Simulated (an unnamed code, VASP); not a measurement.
## GeCl2 in two plane-wave programs

Wanted: the spread between two codes on one cell, functional and k mesh. The cell is generated by rule, not measured, and may not be a known phase. The cell is taken from a series of runs on this material, whose earlier steps may have relaxed, scaled, displaced or heated it; both programs get it as it stands.

Main program and level: unnamed code; plane waves, with VASP 6.6.1 beside it; r2SCAN.

The structure was built from a prototype and need not be the compound's stable phase.

## (1) The structure

The structure is tetragonal, space group P4_32_12 (No. 96). The conventional cell has a = 6.321 Å, b = 6.321 Å, c = 7.890 Å, α = 90.00°, β = 90.00°, γ = 90.00°. Nearest to Ge lie 6 Cl at 2.57 to 2.77 Å. Nearest to Cl lie 3 Ge at 2.57 to 2.77 Å. Farther neighbours and most contacts between anions are not listed.

## (2) VASP: single point, r2SCAN, pair 1

A single point takes one fixed geometry, so differences don't come from the geometry; what else differs is listed under the comparison.

Lines of VASP's logs that name or quote its potential files are left out.

INCAR reads:

```
SYSTEM = GeCl2
PREC = Accurate
ENCUT = 550
EDIFF = 1E-06
NELM = 120
ISMEAR = 0
SIGMA = 0.02
LREAL = .FALSE.
ALGO = Normal
METAGGA = R2SCAN
LASPH = .TRUE.
NBANDS = 69
LORBIT = 11
LWAVE = .FALSE.
LCHARG = .FALSE.
ISIF = 2
GGA_COMPAT = .FALSE.
EFERMI = MIDGAP
LMIXTAU = .TRUE.
KPAR = 2
```

POSCAR reads:

```
GeCl2
1.0
    6.3207850091      0.0000000000      0.0000000000
    0.0000000000      6.3207850091      0.0000000000
    0.0000000000      0.0000000000      7.8904741693
Ge Cl
4 8
Direct
    0.9930438250      0.0069561750      0.0000000000
    0.0069561750      0.9930438250      0.5000000000
    0.5069561750      0.5069561750      0.2500000000
    0.4930438250      0.4930438250      0.7500000000
    0.2960829436      0.3012048765      0.9902851606
    0.3012048765      0.2960829436      0.5097148394
    0.6987951235      0.7039170564      0.0097148394
    0.7039170564      0.6987951235      0.4902851606
    0.8012048765      0.2039170564      0.2402851606
    0.7960829436      0.1987951235      0.7597148394
    0.2039170564      0.8012048765      0.2597148394
    0.1987951235      0.7960829436      0.7402851606
```

KPOINTS reads:

```
Automatic mesh
0
Gamma
4 4 4
0 0 0
```

PAW data sets: Ge_d and Cl (PBE family, release 64).

Started as:

```bash
$ mpirun -np 2 vasp_std
```

Numbers of over 12 decimals in the logs are rounded to 6 here.

Output:

```text
[banner, memory and clock lines left out]
running    2 mpi-ranks, on    1 nodes
 distrk:  each k-point on    1 cores,    2 groups
 distr:  one band on    1 cores,    1 groups

 POSCAR found type information on POSCAR GeCl
 POSCAR found :  2 types and      12 ions
|                                                                             |
|               ----> ADVICE to this user running VASP <----                  |
|                                                                             |
|     You enforced a specific xc type in the INCAR file but a different       |
|     [... a line on the potential file left out ...]
|     I HOPE YOU KNOW WHAT YOU ARE DOING!                                     |
|                                                                             |

 LDA part: xc-table for (None), standard interpolation
 POSCAR, INCAR and KPOINTS ok, starting setup
 FFT: planning ... GRIDC
 FFT: planning ... GRID_SOFT
 FFT: planning ... GRID
 WAVECAR not read
 entering main loop
       N       E                     dE             d eps       ncg     rms          rms(c)
DAV:   1     0.150473000137E+04    0.15047E+04   -0.49974E+04  3425   0.300E+03
DAV:   2     0.229650849697E+03   -0.12751E+04   -0.12077E+04  2548   0.978E+02
DAV:   3    -0.102169324359E+03   -0.33182E+03   -0.31622E+03  2905   0.247E+02
DAV:   4    -0.134490080574E+03   -0.32321E+02   -0.31726E+02  3008   0.900E+01
DAV:   5    -0.135761869518E+03   -0.12718E+01   -0.12623E+01  2963   0.175E+01    0.122E+01
DAV:   6    -0.125033663103E+03    0.10728E+02   -0.53962E+00  3330   0.141E+01    0.904E+00
DAV:   7    -0.109459355912E+03    0.15574E+02   -0.46618E+00  2900   0.738E+00    0.212E+00
DAV:   8    -0.112934936842E+03   -0.34756E+01   -0.20623E+00  2824   0.585E+00    0.178E+00
DAV:   9    -0.113364083318E+03   -0.42915E+00   -0.34735E-01  2913   0.279E+00    0.150E+00
DAV:  10    -0.113129862257E+03    0.23422E+00   -0.49633E-01  2772   0.410E+00    0.890E-01
DAV:  11    -0.113391241004E+03   -0.26138E+00   -0.49289E-01  2484   0.414E+00    0.431E-01
DAV:  12    -0.113388436059E+03    0.28049E-02   -0.17806E-02  3035   0.685E-01    0.356E-01
DAV:  13    -0.113414610177E+03   -0.26174E-01   -0.79546E-03  2549   0.543E-01    0.198E-01
DAV:  14    -0.113409589772E+03    0.50204E-02   -0.39980E-03  2632   0.411E-01    0.107E-01
DAV:  15    -0.113417545013E+03   -0.79552E-02   -0.20327E-03  2673   0.231E-01    0.125E-01
DAV:  16    -0.113417902761E+03   -0.35775E-03   -0.18309E-04  2614   0.750E-02    0.105E-01
DAV:  17    -0.113417919131E+03   -0.16370E-04   -0.16757E-04  2545   0.777E-02    0.594E-02
DAV:  18    -0.113418120201E+03   -0.20107E-03   -0.51326E-05  2271   0.402E-02    0.252E-02
DAV:  19    -0.113418083770E+03    0.36431E-04   -0.11604E-05  2425   0.172E-02    0.220E-02
DAV:  20    -0.113418131637E+03   -0.47867E-04   -0.75673E-06  2281   0.192E-02    0.108E-02
DAV:  21    -0.113418142909E+03   -0.11271E-04   -0.55547E-06  2271   0.152E-02    0.327E-03
DAV:  22    -0.113418141061E+03    0.18476E-05   -0.10733E-06  1564   0.632E-03    0.242E-03
DAV:  23    -0.113418142740E+03   -0.16786E-05   -0.84303E-07  1546   0.573E-03    0.146E-03
DAV:  24    -0.113418142715E+03    0.24504E-07   -0.13316E-07  1442   0.220E-03
   1 F= -.11341814E+03 E0= -.11341814E+03  d E =0.000000E+00
```

OUTCAR, selected parts (step 2):

```text
ion  position               nearest neighbor table
   1  0.993  0.007  0.000-   9 2.57  10 2.57   5 2.67   7 2.67  11 2.77  12 2.77
   2  0.007  0.993  0.500-  11 2.57  12 2.57   6 2.67   8 2.67   9 2.77  10 2.77
   3  0.507  0.507  0.250-   7 2.57   8 2.57   9 2.67  11 2.67   5 2.77   6 2.77
   4  0.493  0.493  0.750-   5 2.57   6 2.57  10 2.67  12 2.67   7 2.77   8 2.77
   5  0.296  0.301  0.990-   4 2.57   1 2.67   3 2.77
   6  0.301  0.296  0.510-   4 2.57   2 2.67   3 2.77
   7  0.699  0.704  0.010-   3 2.57   1 2.67   4 2.77
   8  0.704  0.699  0.490-   3 2.57   2 2.67   4 2.77
   9  0.801  0.204  0.240-   1 2.57   3 2.67   2 2.77
  10  0.796  0.199  0.760-   1 2.57   4 2.67   2 2.77
  11  0.204  0.801  0.260-   2 2.57   3 2.67   1 2.77
  12  0.199  0.796  0.740-   2 2.57   4 2.67   1 2.77

  LATTYP: Found a simple tetragonal cell.
 ALAT       =     6.3207850091
 C/A-ratio  =     1.2483376919

 Subroutine GETGRP returns: Found  8 space group operations
 (whereof  2 operations were pure point group operations)

The static configuration has the point symmetry C_2 .
 The point group associated with its full space group is D_4 .

 Found     18 irreducible k-points:

   k-points           NKPTS =     18   k-points in BZ     NKDIM =     18   number of bands    NBANDS=     69

   dimension x,y,z NGX =    48 NGY =   48 NGZ =   60
   dimension x,y,z NGXF=    96 NGYF=   96 NGZF=  120

   ENCUT  =  550.0 eV  40.42 Ry    6.36 a.u.  12.09 12.09 15.09*2*pi/ulx,y,z

   NELECT =     112.0000    total number of electrons

 k-points in reciprocal lattice and weights: Automatic mesh
   0.00000000  0.00000000  0.00000000       0.016
   0.25000000  0.00000000  0.00000000       0.062
   0.50000000  0.00000000  0.00000000       0.031
   0.25000000  0.25000000  0.00000000       0.062
   0.50000000  0.25000000  0.00000000       0.062
   0.50000000  0.50000000  0.00000000       0.016
   0.00000000  0.00000000  0.25000000       0.031
   0.25000000  0.00000000  0.25000000       0.125
   0.50000000  0.00000000  0.25000000       0.062
[...]
0.50000000  0.25000000  0.50000000       0.062
   0.50000000  0.50000000  0.50000000       0.016

 average (electrostatic) potential at core
       1 -82.8196       2 -82.8196       3 -82.8196       4 -82.8196       5 -96.8506
       6 -96.8506       7 -96.8506       8 -96.8506       9 -96.8506      10 -96.8506
      11 -96.8506      12 -96.8506

 E-fermi :   2.6054

 k-point     1 :       0.0000    0.0000    0.0000
  band No.  band energies     occupation
    ...
     52      -0.6004      2.00000
     53      -0.2048      2.00000
     54       0.5268      2.00000
     55       0.5268      2.00000
     56       1.3738      2.00000
     57       3.9233      0.00000
     58       3.9233      0.00000
     59       4.5202      0.00000
     60       5.6745      0.00000
     61       5.8467      0.00000
    ...

 k-point     2 :       0.2500    0.0000    0.0000
  band No.  band energies     occupation
    ...
     52      -0.5914      2.00000
     53      -0.3198      2.00000
     54       0.6174      2.00000
     55       0.6259      2.00000
     56       0.9857      2.00000
     57       4.1846      0.00000
     58       4.2102      0.00000
     59       4.3598      0.00000
     60       4.4456      0.00000
     61       4.9395      0.00000
    ...

 k-point     3 :       0.5000    0.0000    0.0000
  band No.  band energies     occupation
    ...
     52      -0.5917      2.00000
     53       0.0597      2.00000
     54       0.0597      2.00000
     55       0.7321      2.00000
     56       0.7321      2.00000
     57       3.7140      0.00000
     58       3.7140      0.00000
     59       4.6419      0.00000
     60       4.6419      0.00000
     61       5.5197      0.00000
    ...

  Total        0.1985555      0.1985555      0.3605941      0.0000000     -0.0000000      0.0000000
  in kB        1.0091304      1.0091304      1.8326692      0.0000000     -0.0000000      0.0000000
  external PRESSURE =       1.2836434 kB  Pullay stress =       0.0000000 kB

  energy-cutoff  :      550.00
  volume of cell :      315.24
      direct lattice vectors                 reciprocal lattice vectors
     6.320785009  0.000000000  0.000000000     0.158208197  0.000000000  0.000000000
     0.000000000  6.320785009  0.000000000     0.000000000  0.158208197  0.000000000
     0.000000000  0.000000000  7.890474169     0.000000000  0.000000000  0.126735096

 POSITION                                       TOTAL-FORCE (eV/Angst)
 -----------------------------------------------------------------------------------
      6.27682      0.04397      0.00000        -0.110739      0.110739      0.000000
      0.04397      6.27682      3.94524         0.110739     -0.110739      0.000000
      3.20436      3.20436      1.97262         0.110739      0.110739      0.000000
      3.11642      3.11642      5.91786        -0.110739     -0.110739      0.000000
      1.87148      1.90385      7.81382        -0.022702      0.022950     -0.094324
      1.90385      1.87148      4.02189         0.022950     -0.022702      0.094324
      4.41693      4.44931      0.07665        -0.022950      0.022702      0.094324
      4.44931      4.41693      3.86858         0.022702     -0.022950     -0.094324
      5.06424      1.28892      1.89596         0.022950      0.022702     -0.094324
      5.03187      1.25654      5.99451        -0.022702     -0.022950      0.094324
      1.28892      5.06424      2.04927         0.022702      0.022950      0.094324
      1.25654      5.03187      5.84120        -0.022950     -0.022702     -0.094324
 -----------------------------------------------------------------------------------
    total drift:                               -0.000000      0.000000     -0.000000

  FREE ENERGIE OF THE ION-ELECTRON SYSTEM (eV)
  ---------------------------------------------------
  free  energy   TOTEN  =      -113.4181427153 eV

  energy  without entropy=     -113.4181427153  energy(sigma->0) =     -113.41814272

 total charge
# of ion       s       p       d       tot
------------------------------------------
    1        1.418   0.512  10.026  11.956
    2        1.418   0.512  10.026  11.956
    3        1.418   0.512  10.026  11.956
    4        1.418   0.512  10.026  11.956
    5        1.614   3.521   0.000   5.135
    6        1.614   3.521   0.000   5.135
    7        1.614   3.521   0.000   5.135
    8        1.614   3.521   0.000   5.135
    9        1.614   3.521   0.000   5.135
   10        1.614   3.521   0.000   5.135
   11        1.614   3.521   0.000   5.135
   12        1.614   3.521   0.000   5.135
--------------------------------------------------
tot         18.584  30.220  40.103  88.907

[... 3 further parts left out ...]
```

The run ends at a pressure of 0.13 GPa, with forces up to 0.16 eV/Å.

## (3) the unnamed code: single point, r2SCAN, pair 1

The unnamed code runs on its default PAW (the set named soft_2) files.

The same cell, functional, mesh and smearing now go to the unnamed code, which takes its cutoff from its data sets.

input.yaml reads:

```yaml
crystal:
  lattice:
    - [6.3207850091, 0.0, 0.0]
    - [0.0, 6.3207850091, 0.0]
    - [0.0, 0.0, 7.8904741693]
  atoms:
    - { symbol: Ge, position: [-0.006956175, 0.006956175, 0.0] }
    - { symbol: Ge, position: [0.006956175, -0.006956175, 0.5] }
    - { symbol: Ge, position: [0.506956175, 0.506956175, 0.25] }
    - { symbol: Ge, position: [0.493043825, 0.493043825, 0.75] }
    - { symbol: Cl, position: [0.2960829436, 0.3012048765, -0.0097148394] }
    - { symbol: Cl, position: [0.3012048765, 0.2960829436, 0.5097148394] }
    - { symbol: Cl, position: [0.6987951235, 0.7039170564, 0.0097148394] }
    - { symbol: Cl, position: [0.7039170564, 0.6987951235, 0.4902851606] }
    - { symbol: Cl, position: [0.8012048765, 0.2039170564, 0.2402851606] }
    - { symbol: Cl, position: [0.7960829436, 0.1987951235, 0.7597148394] }
    - { symbol: Cl, position: [0.2039170564, 0.8012048765, 0.2597148394] }
    - { symbol: Cl, position: [0.1987951235, 0.7960829436, 0.7402851606] }
kpoints:
  mp_grid: { grid: [4, 4, 4] }
hamiltonian:
  xc: r2scan
scf:
  occupations: { method: gaussian, width: 0.02 }
output:
  forces: true
  stress: true
  eigenvalues: true
```

Started as:

```bash
$ dft run input.yaml --threads 8 --pin off --max-ram 14336MiB --backend cpu --events-out ev --progress --plain --runs-dir out
```

Output:

```text
Engine: dft, aarch64-unknown-linux-gnu
Pseudopotentials: kind: paw
Pseudopotential: Ge, paw, valence charge 14, recommended cutoff 500 eV (meta_gga), Ge.paw
Pseudopotential: Cl, paw, valence charge 7, recommended cutoff 500 eV (meta_gga), Cl.paw
Functional definition: r2SCAN
  parameter k0 = 0.174
  parameter k1 = 0.065
  parameter a1 = 4.9479
  exchange = r2scan_x(k0 = k0, k1 = k1, a1 = a1)
  correlation = r2scan_c
Crystal: 12 atoms, lattice volume = 315.243 Å³
Basis set: ecut = 500 eV, 8073 PW (Γ), exchange–correlation on 192×192×240 points (64 copies of the dense FFT grid, shifted against one another)
Bands: 68, of which v1, the nominal top of the filled ones, is band 56 counted from 1 (55 counted from 0)
Symmetry: 8 space group operations
Space group: P43212 (ITA 96), of the structure as read, at distance tolerance 6.8e-5 Å
k-points: 18 of 64
Non-local potential: Ge, projectors of the file, l = 0: 2, l = 1: 2, l = 2: 3, l = 3: 1
Non-local potential: Cl, projectors of the file, l = 0: 2, l = 1: 2, l = 2: 2
PAW form: soft (Blöchl's): semilocal exchange-correlation on the pseudo side does not see the compensation charge
PAW frozen core: Ge, regenerated for the run's functional (the file was generated under x = pbe(κ = 0.804, μ = 0.219515), c = pbe(β = 0.066725))
PAW frozen core: Cl, regenerated for the run's functional (the file was generated under x = pbe(κ = 0.804, μ = 0.219515), c = pbe(β = 0.066725))
PAW one-centre angular grid: Ge, 590 points (default); XC on 160 Gauss nodes
PAW one-centre angular grid: Cl, 302 points (default); XC on 160 Gauss nodes
Initial density: superposition of atomic densities (neutral atoms: chi_scale 0, normalization atom), corrected by the library's trained network
Initial wavefunctions: pseudopotential atomic-orbital guess
Functional: x = r2scan, c = r2scan; τ floored in thin density (d = 2e-4 eV/Å³)
SCF iter   1: F=—  HF=-25889.453356 eV  |F-HF|=—  |Δ(HF+E_count)|=         —  Δρ=4.78e-3  dr2=3.81e-2  dr2_τ=1.62e-2  ethr=1.77e-3  ⟨swp⟩=6.4  Hψ=4637  notcnv=0  defer=3
preconditioner: auto → Resta (q_TF=auto, 2.296 Å⁻¹)  ε∞=3.9  [insulator: Δε(μ)=2.175 eV  Ē_g=10.461 eV  σ=0.020 eV  W_gap=1.00  n_scr=64 (ndim 8)  ℏωp=17.7 eV  f_vac=0.108  D(μ)=0.00/eV (n_scr^D=0)  ε∞_Penn≈3.9]
SCF iter   2: F=—  HF=-25889.488278 eV  |F-HF|=—  |Δ(HF+E_count)|=   3.49e-2  Δρ=2.33e-3  dr2=1.34e-2  dr2_τ=2.69e-4  ethr=3.40e-5  ⟨swp⟩=2.1  Hψ=2525  notcnv=0  defer=122
SCF iter   3: F=—  HF=-25889.487957 eV  |F-HF|=—  |Δ(HF+E_count)|=   3.21e-4  Δρ=1.02e-3  dr2=2.63e-3  dr2_τ=5.84e-5  ethr=1.20e-5  ⟨swp⟩=2.1  Hψ=1672  notcnv=0  defer=68
automatic band count: iteration 3 solves 65 bands in place of 68: the levels show a gap, and the empty bands left out lie too high to hold charge; the band table lists the bands solved (type scf.n_extra_bands for more)
SCF iter   4: F=—  HF=-25889.488018 eV  |F-HF|=—  |Δ(HF+E_count)|=   6.10e-5  Δρ=1.26e-4  dr2=3.56e-5  dr2_τ=2.53e-6  ethr=2.34e-6  ⟨swp⟩=2.0  Hψ=1606  notcnv=0  defer=68
SCF iter   5: F=—  HF=-25889.488183 eV  |F-HF|=—  |Δ(HF+E_count)|=   1.65e-4  Δρ=3.31e-5  dr2=5.23e-6  dr2_τ=5.01e-7  ethr=3.18e-8  ⟨swp⟩=2.0  Hψ=1750  notcnv=0  defer=68
SCF iter   6: F=—  HF=-25889.488185 eV  |F-HF|=—  |Δ(HF+E_count)|=   2.63e-6  Δρ=7.99e-6  dr2=4.01e-7  dr2_τ=1.86e-8  ethr=4.67e-9  ⟨swp⟩=2.0  Hψ=1614  notcnv=0  defer=68
SCF iter   7: F=-25889.488186 eV  HF=-25889.488186 eV  |F-HF|=2.49e-8  |Δ(HF+E_count)|=   2.70e-7  Δρ=2.69e-6  dr2=3.05e-8  dr2_τ=1.72e-9  ethr=8.93e-11  ⟨swp⟩=9.4  Hψ=4868  notcnv=0
SCF 1 converged in 7 iterations: F = -25889.488186 eV  dr2 = 3.05e-8
  greatest PAW one-centre occupation: 0.998 electrons in one spin orbital (limit 2), on the Ge atom at site 0 (counted from 0), in its partial waves of l = 2
SCF converged after 7 iterations
Free energy (F): -25889.488186 eV
Harris-Foulkes:  -25889.488186 eV  (|F-HF|=2.49e-8)
Internal energy: -25889.488186 eV  (E = F + TS)
E sigma→0 (E₀):  -25889.488186 eV
Fermi energy:    4.410173 eV
--- Per-component energies (eV) ---
  E_band       = -1091.599412
  E_kinetic    = 1711.517794
  E_local      = -13311.280752  (includes V_loc(G=0)·N_el)
  E_nonlocal   = 1876.540639
  E_hartree    = 5549.734472
  E_xc         = -1102.414086
  E_vxc        = -1340.272909  (∫ρ·V_xc dr)
  E_paw        = -13433.572194  (= ΣΔE_a)
  E_vpaw       = -1199.923763  (= ΣTr[D̂ρ^β])
  E_aug_tail   = 0.000359  (compensation charges beyond the density's cutoff)
  E_vtau       = 72.348334  (kinetic-family band-sum trace: ∫τ·v_τ [+ j·A + Jᵃ·Aᵃ] dr)
  E_ewald      = -7174.580102
  E_core_change = -5.434317  (= ΣΔE_core)
  E_smearing   = -0.000000  (= −TS)
  E_closure    = 0.000000  (closes the sum)
  Σ components = -25889.488186   (vs F -25889.488186, Δ=0.00e0)
--- Forces (eV/Å), atoms counted from 1 ---
  atom   1  Ge    -0.11329544     0.11329544    -0.00000000
  atom   2  Ge     0.11329544    -0.11329544     0.00000000
  atom   3  Ge     0.11329544     0.11329544     0.00000000
  atom   4  Ge    -0.11329544    -0.11329544     0.00000000
  atom   5  Cl    -0.02336232     0.02223219    -0.09410247
  atom   6  Cl     0.02223219    -0.02336232     0.09410247
  atom   7  Cl    -0.02223219     0.02336232     0.09410247
  atom   8  Cl     0.02336232    -0.02223219    -0.09410247
  atom   9  Cl     0.02223219     0.02336232    -0.09410247
  atom  10  Cl    -0.02336232    -0.02223219     0.09410247
  atom  11  Cl     0.02336232     0.02223219     0.09410247
  atom  12  Cl    -0.02223219    -0.02336232    -0.09410247
  max |Σ_I F_I| component: 2.78e-17 eV/Å
--- Stress (GPa, compression-positive) ---
        0.184286       0.000000       0.000000
        0.000000       0.184286       0.000000
        0.000000       0.000000       0.303662
  P = ⅓ Tr σ = 0.2241 GPa (2.241 kbar)
--- Band table (eV; the first three rows and the last of 18) ---
  k-point 0: bands = [... 52 lower, 1.6096, 2.3365, 2.3365, 3.1816, 5.7277, 5.7277, 6.3143, 7.4758, ... 5 higher]
  k-point 1: bands = [... 52 lower, 1.5498, 1.8890, 2.8967, 3.3055, 6.0891, 6.1076, 6.3236, 7.2162, ... 5 higher]
  k-point 2: bands = [... 52 lower, 1.5685, 1.5685, 3.3009, 3.3009, 6.5051, 6.5051, 6.8241, 6.8241, ... 5 higher]
  k-point 17: bands = [... 52 lower, 2.1828, 2.1828, 2.1828, 2.1828, 7.1431, 7.1431, 7.1431, 7.1431, ... 5 higher]
```

The job ended after 14 s (8 threads of Arm Neoverse N1, shared host; peak memory 1.7 GiB).

The run ends at a pressure of 0.22 GPa, with forces up to 0.16 eV/Å.

## (4) Differences

Known differences besides the potentials themselves: VASP keeps PBE cores, the unnamed code makes them for the functional; the cutoff is 500 eV in the unnamed code and 550 eV in VASP. Total energies have different zeros and are not compared.

The two programs side by side:

```tsv
quantity	unnamed code	VASP	difference
pressure (GPa)	0.22	0.13	+0.10
gap on the k mesh (eV)	2.209	2.217	-0.008
```

Forces on 7 of the 12 atoms, those with the largest forces and the largest differences (eV/Å; atoms numbered as in POSCAR):

```tsv
atom	unnamed code x, y, z	VASP x, y, z
Ge1	-0.113, 0.113, 0.000	-0.111, 0.111, 0.000
Ge2	0.113, -0.113, 0.000	0.111, -0.111, 0.000
Ge3	0.113, 0.113, 0.000	0.111, 0.111, 0.000
Ge4	-0.113, -0.113, 0.000	-0.111, -0.111, 0.000
Cl5	-0.023, 0.022, -0.094	-0.023, 0.023, -0.094
Cl6	0.022, -0.023, 0.094	0.023, -0.023, 0.094
Cl7	-0.022, 0.023, 0.094	-0.023, 0.023, 0.094
```

The forces differ by 1.3 meV/Å r.m.s., which is 1.8 % of the r.m.s. force of 0.070 eV/Å (both taken over all components). A gap on the mesh is an upper bound, since the band edges may lie between its points.

[end of part 1 of 2]

[Lines on the potential files, build, host, timing and source positions are cut from VASP's logs without a mark.]

[Logs are printed without paths, hosts, clocks, repeated set-up lines and the standing remarks that a program may print on its own settings, such as how far it seeks lower states.]

[Hosts, paths, dates, database ids (printed as entryN), source tags and the programs' standing remarks are cut or masked in the printed files.]

[VASP runs that did not converge can be left out without a line of their own.]
